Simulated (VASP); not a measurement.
Given:

```xyz
3
Lattice="3.1017 0.0000 0.0000 -1.5508 2.6861 0.0000 0.0000 0.0000 4.7266" Properties=species:S:1:pos:R:3 pbc="T T T"
W      0.0000     1.7908     3.5276
W      1.5508     0.8954     1.1990
C      0.0000     0.0000     0.0000
```

Calculation: PBE GGA, VASP's PBE PAW potentials (set 64) (plane waves; VASP 6.6.1). Numerical set-up: 400 eV cut-off, 10×10×6 Γ-centred mesh, Gaussian smearing of 0.10 eV, potentials W_sv C.

At this cut-off the stress carries a Pulay error, which pulls relaxed volumes low.

Q: Give the stress tensor in GPa (positive for a compressed cell).

A: 
```
-11.34    0.00    0.00
  0.00  -11.34    0.00
  0.00    0.00  -10.85
```
The pressure is its mean diagonal, -11.17 GPa.

The structure comes from a computed database's W2C entry; how it stands against other phases isn't given here. The cell was not relaxed at this level.
